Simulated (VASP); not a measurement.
Calculation: PBEsol GGA, VASP's PBE PAW potentials (set 64) (plane waves; VASP).

The input files of a VASP run:

**KPOINTS**
```
Automatic mesh
0
Gamma
5 3 4
0 0 0
```

### INCAR
```
NSW = 60
LWAVE = F
EDIFF = 1E-6
NELM = 100
ENCUT = 400   ! plane-wave cut-off (eV)
ALGO = Normal
SIGMA = 0.05   ! width (eV)
GGA = PS   ! PBEsol
LREAL = F
ISIF = 3   ! ions, shape and volume
LASPH = T   ! aspherical one-centre terms
PREC = Accurate
LCHARG = F
LMAXMIX = 4   ! l cut-off of mixed one-centre charges
IBRION = 2   ! conjugate gradients
EDIFFG = -0.02
ISMEAR = 0   ! Gaussian
SYSTEM = Mg4Te3S
```

**POSCAR**
```
Mg4Te3S
1
    4.4264361302     0.0000000000     0.0000000000
    0.0000000000     8.9211250391     0.0000000000
    0.0000000000     0.0000000000     6.1334950877
Mg Te S
4 3 1
Direct
  0.0000000000   0.2750960635   0.9808713890
  0.0000000000   0.7249039365   0.9808713890
  0.5000000000   0.0000000000   0.4871207943
  0.5000000000   0.5000000000   0.5456289654
  0.5000000000   0.2638000827   0.2511352171
  0.5000000000   0.7361999173   0.2511352171
  0.0000000000   0.0000000000   0.7584236282
  0.0000000000   0.5000000000   0.7448133999
```

POTCAR, in this order: Mg Te S (PBE.64 set). Program: vasp_std.

Q: What does the run give for the energy per atom (σ→0)?

A: 
* **energy per atom (σ→0)**: -3.673 eV/atom

**OSZICAR**
```
...
   8 F= -.29383266E+02 E0= -.29383266E+02  d E =-.105706E-03
       N       E                     dE             d eps       ncg     rms          rms(c)
DAV:   1    -0.293833568097E+02   -0.89785E-04   -0.43185E-03   761   0.337E-01    0.498E-02
DAV:   2    -0.293833624621E+02   -0.56524E-05   -0.25062E-04   931   0.839E-02    0.172E-02
DAV:   3    -0.293833565451E+02    0.59170E-05   -0.86793E-06   896   0.171E-02    0.113E-02
DAV:   4    -0.293833535731E+02    0.29720E-05   -0.79842E-06   906   0.137E-02    0.363E-03
DAV:   5    -0.293833535242E+02    0.48866E-07   -0.13009E-06   532   0.593E-03
   9 F= -.29383354E+02 E0= -.29383354E+02  d E =-.192983E-03
```

The structure comes from a computed database's Mg4Te3S entry (Pmm2); how it stands against other phases isn't given here. This run relaxes it. Symmetry was kept, so distortions that lower it aren't found. The start is the result of an earlier pass.
